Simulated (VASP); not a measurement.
**SnH2: band edges, masses and strain**

Aim: the gap of SnH2, the masses at its band edges and their response to strain. The cell is generated by rule, not measured, and may not be a known phase.

Main program and level: VASP 6.6.1; PBEsol; plane waves and PAW (Sn_d, H), in the first sound run; inputs show where later runs differ.

The structure was built from a prototype and need not be the compound's stable phase.

### 1. The starting structure

The structure is cubic, space group Fm-3m (No. 225). The conventional cell has a = 5.644 Å, b = 5.644 Å, c = 5.644 Å, α = 90.00°, β = 90.00°, γ = 90.00°. Nearest to Sn lie 8 H at 2.44 Å. Nearest to H lie 4 Sn at 2.44 Å. Farther neighbours are not listed.

Coordinates:

```
Sn H
1.0
     0.00000    2.82209    2.82209
     2.82209    0.00000    2.82209
     2.82209    2.82209    0.00000
Sn H
1 2
Direct
  0.00000 0.00000 0.00000
  0.25000 0.25000 0.25000
  0.75000 0.75000 0.75000
```

### 2. Relaxation of the atoms

The cell is kept as given; the atoms are relaxed first, so that no residual force shifts the band edges.

The input, INCAR:

```
SYSTEM = SnH2
PREC = Accurate
ENCUT = 400
EDIFF = 1E-06
NELM = 100
ISMEAR = 0
SIGMA = 0.02
LREAL = .FALSE.
ALGO = Normal
GGA = PS
NBANDS = 14
LORBIT = 11
LWAVE = .FALSE.
LCHARG = .FALSE.
KPAR = 4
IBRION = 2
NSW = 40
ISIF = 2
EDIFFG = -0.005
```

The input, POSCAR:

```
SnH2
1.0
    0.0000000000      2.8220900000      2.8220900000
    2.8220900000      0.0000000000      2.8220900000
    2.8220900000      2.8220900000      0.0000000000
Sn H
1 2
Direct
    0.0000000000      0.0000000000      0.0000000000
    0.2500000000      0.2500000000      0.2500000000
    0.7500000000      0.7500000000      0.7500000000
```

The input, KPOINTS:

```
Automatic mesh
0
Gamma
8 8 8
0 0 0
```

Potentials, in the order of the species: Sn_d and H (PBE family, release 64).

Started as:

```console
mpirun -np 4 vasp_std
```

Output:

```text
[banner, memory and clock lines left out]
running    4 mpi-ranks, on    1 nodes
 distrk:  each k-point on    1 cores,    4 groups
 distr:  one band on    1 cores,    1 groups

 POSCAR found type information on POSCAR SnH
 POSCAR found :  2 types and       3 ions
|                                                                             |
|               ----> ADVICE to this user running VASP <----                  |
|                                                                             |
|     You enforced a specific xc type in the INCAR file but a different       |
|     [... a line on the potential file left out ...]
|     I HOPE YOU KNOW WHAT YOU ARE DOING!                                     |
|                                                                             |

 LDA part: xc-table for (Slater+PW92), standard interpolation
 POSCAR, INCAR and KPOINTS ok, starting setup
 FFT: planning ... GRIDC
 FFT: planning ... GRID_SOFT
 FFT: planning ... GRID
 WAVECAR not read
 entering main loop
       N       E                     dE             d eps       ncg     rms          rms(c)
DAV:   1     0.862099368167E+02    0.86210E+02   -0.68981E+03   818   0.121E+03
DAV:   2    -0.259211540894E+01   -0.88802E+02   -0.85695E+02   854   0.315E+02
DAV:   3    -0.941397030434E+01   -0.68219E+01   -0.67970E+01  1016   0.789E+01
DAV:   4    -0.957598726160E+01   -0.16202E+00   -0.16199E+00   964   0.132E+01
DAV:   5    -0.958204280642E+01   -0.60555E-02   -0.60555E-02  1168   0.242E+00    0.306E+00
DAV:   6    -0.926164653769E+01    0.32040E+00   -0.17370E-01  1084   0.480E+00    0.137E+00
DAV:   7    -0.920811273356E+01    0.53534E-01   -0.13518E-01   992   0.269E+00    0.373E-01
DAV:   8    -0.921031552315E+01   -0.22028E-02   -0.22529E-02   984   0.175E+00    0.158E-01
DAV:   9    -0.920983714723E+01    0.47838E-03   -0.17849E-03  1136   0.503E-01    0.570E-02
DAV:  10    -0.920985123796E+01   -0.14091E-04   -0.27310E-04   950   0.139E-01    0.309E-02
DAV:  11    -0.920988157267E+01   -0.30335E-04   -0.58629E-05  1118   0.667E-02    0.230E-02
DAV:  12    -0.920985994839E+01    0.21624E-04   -0.24516E-05  1056   0.456E-02    0.269E-03
DAV:  13    -0.920986008766E+01   -0.13928E-06   -0.31081E-06   956   0.914E-03
   1 F= -.92098601E+01 E0= -.92093492E+01  d E =-.920986E+01
 curvature:   0.00 expect dE= 0.000E+00 dE for cont linesearch  0.000E+00
 trial: gam= 0.00000 g(F)=  0.166E-49 g(S)=  0.000E+00 ort = 0.000E+00 (trialstep = 0.100E+01)
 search vector abs. value=  0.100E-09
 reached required accuracy - stopping structural energy minimisation
```

Wall time 2.8 s (4 MPI ranks of Intel Xeon 6975P-C (Granite Rapids), shared host); peak memory 0.58 GiB; 9 s of CPU time.

Lines that name or quote the potential files are left out of all logs, and their timing lines are given in words.

From OUTCAR (step 2):

```text
ion  position               nearest neighbor table
   1  0.000  0.000  0.000-
   2  0.250  0.250  0.250-
   3  0.750  0.750  0.750-

  LATTYP: Found a face centered cubic cell.
 ALAT       =     5.6441800000

 Subroutine GETGRP returns: Found 48 space group operations
 (whereof 48 operations were pure point group operations)

The static configuration has the point symmetry O_h .

 Found     29 irreducible k-points:

   k-points           NKPTS =     29   k-points in BZ     NKDIM =     29   number of bands    NBANDS=     14

   dimension x,y,z NGX =    28 NGY =   28 NGZ =   28
   dimension x,y,z NGXF=    56 NGYF=   56 NGZF=   56

   ENCUT  =  400.0 eV  29.40 Ry    5.42 a.u.   6.51  6.51  6.51*2*pi/ulx,y,z

   NELECT =      16.0000    total number of electrons

 k-points in reciprocal lattice and weights: Automatic mesh
   0.00000000  0.00000000  0.00000000       0.002
   0.12500000  0.00000000  0.00000000       0.016
   0.25000000  0.00000000  0.00000000       0.016
   0.37500000  0.00000000  0.00000000       0.016
   0.50000000  0.00000000  0.00000000       0.008
   0.12500000  0.12500000  0.00000000       0.012
   0.25000000  0.12500000  0.00000000       0.047
   0.37500000  0.12500000  0.00000000       0.047
   0.50000000  0.12500000  0.00000000       0.047
[...]
-0.37500000  0.50000000  0.12500000       0.023
  -0.25000000  0.50000000  0.25000000       0.012

 average (electrostatic) potential at core
       1-102.9676       2 -31.5184       3 -31.5184

 E-fermi :   4.1954

 k-point     1 :       0.0000    0.0000    0.0000
  band No.  band energies     occupation
    ...
      3     -17.5162      2.00000
      4     -17.5077      2.00000
      5     -17.5077      2.00000
      6      -6.0983      2.00000
      7       3.6117      2.00000
      8       7.7021      0.00000
      9       7.8513      0.00000
     10       7.8513      0.00000
     11       7.8513      0.00000
     12      11.6789      0.00000
    ...

 k-point     2 :       0.1250    0.0000    0.0000
  band No.  band energies     occupation
    ...
      3     -17.5142      2.00000
      4     -17.5069      2.00000
      5     -17.5069      2.00000
      6      -5.8885      2.00000
      7       3.2920      2.00000
      8       5.6769      0.00000
      9       7.5958      0.00000
     10       7.5958      0.00000
     11       8.7719      0.00000
     12      12.0920      0.00000
    ...

 k-point     3 :       0.2500    0.0000    0.0000
  band No.  band energies     occupation
    ...
      3     -17.5145      2.00000
      4     -17.5002      2.00000
      5     -17.5002      2.00000
      6      -5.2685      2.00000
      7       1.7912      2.00000
      8       4.5469      0.00000
      9       7.1324      0.00000
     10       7.1324      0.00000
     11       8.6472      0.00000
     12      12.2285      0.00000
    ...

  Total       -2.0857419     -2.0857419     -2.0857419     -0.0000000     -0.0000000      0.0000000
  in kB      -74.3410304    -74.3410304    -74.3410304     -0.0000000     -0.0000000      0.0000000
  external PRESSURE =     -74.3410304 kB  Pullay stress =       0.0000000 kB

  energy-cutoff  :      400.00
  volume of cell :       44.95
      direct lattice vectors                 reciprocal lattice vectors
     0.000000000  2.822090000  2.822090000    -0.177173655  0.177173655  0.177173655
     2.822090000  0.000000000  2.822090000     0.177173655 -0.177173655  0.177173655
     2.822090000  2.822090000  0.000000000     0.177173655  0.177173655 -0.177173655

 POSITION                                       TOTAL-FORCE (eV/Angst)
 -----------------------------------------------------------------------------------
      0.00000      0.00000      0.00000        -0.000000     -0.000000     -0.000000
      1.41105      1.41105      1.41105         0.000000      0.000000      0.000000
      4.23314      4.23314      4.23314        -0.000000     -0.000000     -0.000000
 -----------------------------------------------------------------------------------
    total drift:                               -0.000000     -0.000000      0.000000

  FREE ENERGIE OF THE ION-ELECTRON SYSTEM (eV)
  ---------------------------------------------------
  free  energy   TOTEN  =        -9.2098600877 eV

  energy  without entropy=       -9.2088383377  energy(sigma->0) =       -9.20934921

 reached required accuracy - stopping structural energy minimisation

 total charge
# of ion       s       p       d       tot
------------------------------------------
    1        1.359   0.644   9.983  11.986
    2        0.450   0.005   0.000   0.456
    3        0.450   0.005   0.000   0.456
--------------------------------------------------
tot          2.260   0.655   9.983  12.898

[... 3 further parts left out ...]
```

The PAW data sets were made with PBE, which is usual practice but a small mismatch for other functionals. The run keeps the 48 symmetry operations of its start, so it cannot find a distortion of lower symmetry.

The forces vanish from the start, and no atom moves.

This step gave:

```yaml
electronic_steps: 13
electrons: 16
bands: 14
irreducible_k_points: 29
symmetry_operations: 48
free_energy_toten: -9.210 eV
energy_at_zero_smearing: -9.209 eV
fermi_energy: 4.195 eV
pressure: -7.434 GPa
metallic: yes
```

### 3. Bands on a dense mesh

A dense even mesh and a path are solved together, since either alone can miss a band edge.

INCAR: that of step 2 with these lines changed.

```diff
@@ -10,3 +10,3 @@
 GGA = PS
-NBANDS = 14
+NBANDS = 21
 LORBIT = 11
@@ -15,5 +15,2 @@
 KPAR = 4
-IBRION = 2
-NSW = 40
 ISIF = 2
-EDIFFG = -0.005
```

POSCAR is that of step 2.

The input, KPOINTS:

```
Automatic mesh
0
Gamma
12 12 12
0 0 0
```

The input, KPOINTS_OPT:

```
Line mode
24
Line-mode
Reciprocal
  0.00000000   0.00000000   0.00000000 GAMMA
  0.50000000   0.00000000   0.50000000 X

  0.50000000   0.00000000   0.50000000 X
  0.50000000   0.25000000   0.75000000 W

  0.50000000   0.25000000   0.75000000 W
  0.37500000   0.37500000   0.75000000 K

  0.37500000   0.37500000   0.75000000 K
  0.00000000   0.00000000   0.00000000 GAMMA

  0.00000000   0.00000000   0.00000000 GAMMA
  0.50000000   0.50000000   0.50000000 L

  0.50000000   0.50000000   0.50000000 L
  0.62500000   0.25000000   0.62500000 U

  0.62500000   0.25000000   0.62500000 U
  0.50000000   0.25000000   0.75000000 W

  0.50000000   0.25000000   0.75000000 W
  0.50000000   0.50000000   0.50000000 L

  0.50000000   0.50000000   0.50000000 L
  0.37500000   0.37500000   0.75000000 K

  0.62500000   0.25000000   0.62500000 U
  0.50000000   0.00000000   0.50000000 X
```

Started as:

```console
mpirun -np 4 vasp_std
```

Output:

```text
[banner, memory and clock lines left out]
running    4 mpi-ranks, on    1 nodes
 distrk:  each k-point on    1 cores,    4 groups
 distr:  one band on    1 cores,    1 groups

 POSCAR found type information on POSCAR SnH
 POSCAR found :  2 types and       3 ions
 [... a notice as in an earlier step ...]

 LDA part: xc-table for (Slater+PW92), standard interpolation
 POSCAR, INCAR and KPOINTS ok, starting setup
 FFT: planning ... GRIDC
 FFT: planning ... GRID_SOFT
 FFT: planning ... GRID
 WAVECAR not read
 entering main loop
       N       E                     dE             d eps       ncg     rms          rms(c)
DAV:   1     0.106100518378E+03    0.10610E+03   -0.59557E+03  3269   0.809E+02
DAV:   2     0.144024524899E+01   -0.10466E+03   -0.97484E+02  3222   0.280E+02
DAV:   3    -0.932354517203E+01   -0.10764E+02   -0.10689E+02  3465   0.650E+01
DAV:   4    -0.959130849671E+01   -0.26776E+00   -0.26765E+00  3661   0.105E+01
DAV:   5    -0.959795961194E+01   -0.66511E-02   -0.66507E-02  3780   0.168E+00    0.308E+00
DAV:   6    -0.927587606182E+01    0.32208E+00   -0.94449E-02  4262   0.322E+00    0.134E+00
DAV:   7    -0.921849121068E+01    0.57385E-01   -0.87423E-02  3745   0.171E+00    0.341E-01
DAV:   8    -0.922120370960E+01   -0.27125E-02   -0.19927E-02  3897   0.115E+00    0.130E-01
DAV:   9    -0.922119065723E+01    0.13052E-04   -0.61296E-04  4072   0.226E-01    0.587E-02
DAV:  10    -0.922119868447E+01   -0.80272E-05   -0.22014E-04  3669   0.119E-01    0.263E-02
DAV:  11    -0.922121462384E+01   -0.15939E-04   -0.14242E-05  3878   0.347E-02    0.186E-02
DAV:  12    -0.922121235573E+01    0.22681E-05   -0.12971E-05  3921   0.212E-02    0.700E-03
DAV:  13    -0.922121099730E+01    0.13584E-05   -0.20246E-06  3617   0.860E-03    0.106E-03
DAV:  14    -0.922121098236E+01    0.14939E-07   -0.26837E-07  1977   0.250E-03
   1 F= -.92212110E+01 E0= -.92209839E+01  d E =-.454155E-03
 Start KPOINTS_OPT (optional k-point list driver)
k-point batch [1-72\240]
       N       E                     dE             ncg
DAV:   1    -0.437284349081E+04   -0.34734E+05     3392
DAV:   2    -0.119359440177E+05   -0.75631E+04     3231
DAV:   3    -0.127393174066E+05   -0.80337E+03     3687
DAV:   4    -0.127602009326E+05   -0.20884E+02     3624
DAV:   5    -0.127607246367E+05   -0.52370E+00     3934
DAV:   6    -0.127607399818E+05   -0.15345E-01     3940
DAV:   7    -0.127607406592E+05   -0.67741E-03     4179
DAV:   8    -0.127607406638E+05   -0.46106E-05     2978
DAV:   9    -0.127607406640E+05   -0.18683E-06     2246
[...]
k-point batch [217-240\240]
       N       E                     dE             ncg
DAV:   1     0.215140987299E+05   -0.13960E+05     1148
DAV:   2     0.189838513661E+05   -0.25302E+04     1082
DAV:   3     0.187093291583E+05   -0.27452E+03     1231
DAV:   4     0.187024515952E+05   -0.68776E+01     1276
DAV:   5     0.187022825180E+05   -0.16908E+00     1371
DAV:   6     0.187022776738E+05   -0.48442E-02     1334
DAV:   7     0.187022774597E+05   -0.21416E-03     1456
DAV:   8     0.187022774579E+05   -0.17585E-05     1102
DAV:   9     0.187022774579E+05   -0.51084E-07      790
```

Elapsed: 17 s, on 4 MPI ranks; peak memory 0.79 GiB.

OUTCAR, selected parts (step 3):

```text
The static configuration has the point symmetry O_h .

 Found     72 irreducible k-points:

   k-points           NKPTS =     72   k-points in BZ     NKDIM =     72   number of bands    NBANDS=     21

   NELECT =      16.0000    total number of electrons

 E-fermi :   4.2752

 k-point     1 :       0.0000    0.0000    0.0000
  band No.  band energies     occupation
    ...
      3     -17.5091      2.00000
      4     -17.5011      2.00000
      5     -17.5011      2.00000
      6      -6.0912      2.00000
      7       3.6311      2.00000
      8       7.7158      0.00000
      9       7.8545      0.00000
     10       7.8545      0.00000
     11       7.8545      0.00000
     12      11.6855      0.00000
    ...

 k-point     2 :       0.0833    0.0000    0.0000
  band No.  band energies     occupation
    ...
      3     -17.5080      2.00000
      4     -17.5009      2.00000
      5     -17.5009      2.00000
      6      -5.9977      2.00000
      7       3.5060      2.00000
      8       6.3730      0.00000
      9       7.7310      0.00000
     10       7.7310      0.00000
     11       8.6304      0.00000
     12      11.8930      0.00000
    ...

  Total       -1.9913509     -1.9913509     -1.9913509     -0.0000000     -0.0000000      0.0000000
  in kB      -70.9767006    -70.9767006    -70.9767006     -0.0000000     -0.0000000      0.0000000
  external PRESSURE =     -70.9767006 kB  Pullay stress =       0.0000000 kB

 POSITION                                       TOTAL-FORCE (eV/Angst)
 -----------------------------------------------------------------------------------
      0.00000      0.00000      0.00000         0.000000      0.000000      0.000000
      1.41105      1.41105      1.41105         0.000000      0.000000     -0.000000
      4.23314      4.23314      4.23314        -0.000000     -0.000000     -0.000000
 -----------------------------------------------------------------------------------
    total drift:                               -0.000000     -0.000000      0.000000

  FREE ENERGIE OF THE ION-ELECTRON SYSTEM (eV)
  ---------------------------------------------------
  free  energy   TOTEN  =        -9.2212109824 eV

  energy  without entropy=       -9.2207568276  energy(sigma->0) =       -9.22098390

 total charge
# of ion       s       p       d       tot
------------------------------------------
    1        1.365   0.638   9.984  11.987
    2        0.453   0.005   0.000   0.458
    3        0.453   0.005   0.000   0.458
--------------------------------------------------
tot          2.271   0.648   9.984  12.902

[... 6 parts as in an earlier step ...]

[... 6 further parts left out ...]
```

This step gave:

```yaml
electronic_steps: 14
bands: 21
irreducible_k_points: 72
free_energy_toten: -9.221 eV
energy_at_zero_smearing: -9.221 eV
fermi_energy: 4.275 eV
pressure: -7.098 GPa
```

Electronic bands along the path, in eV, zero at the Fermi level; # counts the bands kept:

| point | #1 | #2 | #3 | #4 | #5 | #6 | #7 |
| --- | --- | --- | --- | --- | --- | --- | --- |
| Γ | -10.37 | -0.64 | 3.44 | 3.58 | 3.58 | 3.58 | 7.41 |
| 0.48 of the way | -9.35 | -1.49 | -1.06 | 1.60 | 1.60 | 5.42 | 7.07 |
| X | -6.25 | -5.78 | -2.19 | 0.37 | 0.37 | 3.66 | 8.15 |
| 0.48 of the way | -6.21 | -5.51 | -3.21 | -0.19 | 1.81 | 4.93 | 7.14 |
| W | -6.17 | -4.61 | -4.61 | -0.64 | 4.53 | 4.53 | 7.15 |
| 0.48 of the way | -6.32 | -5.03 | -3.99 | -0.26 | 2.98 | 5.77 | 6.68 |
| K | -6.43 | -5.19 | -3.71 | 0.90 | 1.31 | 6.40 | 6.46 |
| 0.48 of the way | -9.02 | -2.62 | -1.78 | 2.87 | 3.31 | 3.53 | 8.67 |
| Γ | -10.37 | -0.64 | 3.44 | 3.58 | 3.58 | 3.58 | 7.41 |
| 0.52 of the way | -9.46 | -2.65 | 0.25 | 2.82 | 2.82 | 4.35 | 7.92 |
| L | -7.80 | -5.63 | 0.00 | 2.39 | 2.39 | 3.79 | 7.18 |
| 0.52 of the way | -7.36 | -5.28 | -2.20 | 1.66 | 2.25 | 4.61 | 8.52 |
| U | -6.43 | -5.19 | -3.71 | 0.90 | 1.31 | 6.40 | 6.46 |
| 0.48 of the way | -6.34 | -5.06 | -3.94 | -0.19 | 2.82 | 5.87 | 6.63 |
| W | -6.17 | -4.61 | -4.61 | -0.64 | 4.53 | 4.53 | 7.15 |
| 0.48 of the way | -7.22 | -5.17 | -2.60 | 0.75 | 3.74 | 3.88 | 8.50 |
| L | -7.80 | -5.63 | 0.00 | 2.39 | 2.39 | 3.79 | 7.18 |
| 0.52 of the way | -7.36 | -5.28 | -2.20 | 1.66 | 2.25 | 4.61 | 8.52 |
| K | -6.43 | -5.19 | -3.71 | 0.90 | 1.31 | 6.40 | 6.46 |
| jump to U | -6.43 | -5.19 | -3.71 | 0.90 | 1.31 | 6.40 | 6.46 |
| 0.52 of the way | -6.24 | -5.64 | -2.82 | 0.49 | 0.71 | 4.40 | 7.66 |
| X | -6.25 | -5.78 | -2.19 | 0.37 | 0.37 | 3.66 | 8.15 |

Of the projections kept (Sn, H), the largest for each band there; the rest of the weight can lie on other orbitals:

| point | #1 | #2 | #3 | #4 | #5 | #6 | #7 |
| --- | --- | --- | --- | --- | --- | --- | --- |
| Γ | Sn 0.82 | H 1.00 | Sn 0.59 | Sn 1.00 | Sn 1.00 | Sn 1.00 | Sn 0.88 |
| X | Sn 1.00 | H 0.51 | H 0.85 | Sn 0.98 | Sn 0.98 | Sn 0.98 | Sn 0.54 |
| W | Sn 1.00 | H 0.54 | H 0.54 | Sn 0.97 | Sn 0.65 | Sn 0.65 | Sn 1.00 |
| K | Sn 0.96 | H 0.52 | Sn 0.55 | Sn 0.98 | Sn 0.61 | Sn 0.90 | Sn 0.59 |
| Γ | Sn 0.82 | H 1.00 | Sn 0.59 | Sn 1.00 | Sn 1.00 | Sn 1.00 | Sn 0.88 |
| L | Sn 0.89 | Sn 0.53 | H 0.51 | Sn 0.99 | Sn 0.99 | H 0.73 | Sn 0.91 |

The electronic bands as a text plot (rows in eV, shown from -8.0 to 6.1 only):

```
    5.9 |  **       *  * *                    * *           * *
    5.3 |    *       *    *                  *   *
    4.7 | *   *    *  *    *   **   **      *     **       *   *
    4.1 |*     *  *  **     * *  * *  ****         **     *
    3.5 |*      **           * ******     **     *   *****      *
    2.9 |**         *  *    ******   ***   *           * **
    2.3 |  *               **      *    *****   *      *** *
    1.7 | * *           ****                ***       *   ***
    1.1 |    **    *     **     *   *        ***     *      ***
    0.5 |  *   ****     *      *     *                        ***
    0.0 |   *      *   *              *****     *   *   *
   -0.6 |**         ***          ***             ***   * *
   -1.2 |  ***                ***   *      *              *
   -1.8 |    ***             **      *      *         *
   -2.4 |       ***          *        *              *     *    *
   -3.0 |     *    *       **                *              *  *
   -3.6 |      *    *   *** *          *      ***   *        **
   -4.2 |            ***   *                     * *
   -4.8 |       *    *** **             *     *  ****       *
   -5.3 |        * **   *                ***** **    ******* ***
   -5.9 |         *****                           *             *
   -6.5 |        **    ***                    **** *         ****
   -7.1 |       *         *                  *      **     **
   -7.7 |      *           *             ****         *****
         Γ       X    W  K        Γ      L     U  W     L   K|U X
```

At -7.1 GPa the cell is away from the equilibrium volume of this level: left free, it would shrink.

(Part 1 of 3 ends here.)

[Lines on the potential files, build, host, timing and source positions are cut from VASP's logs without a mark.]

[Logs are printed without paths, hosts, clocks, repeated set-up lines and the standing remarks that a program may print on its own settings, such as how far it seeks lower states.]

[Hosts, paths, dates, database ids (printed as entryN), source tags and the programs' standing remarks are cut or masked in the printed files.]

[In band tables of VASP the shares of atoms and orbitals are scaled to a sum of 1 inside the atoms' spheres.]
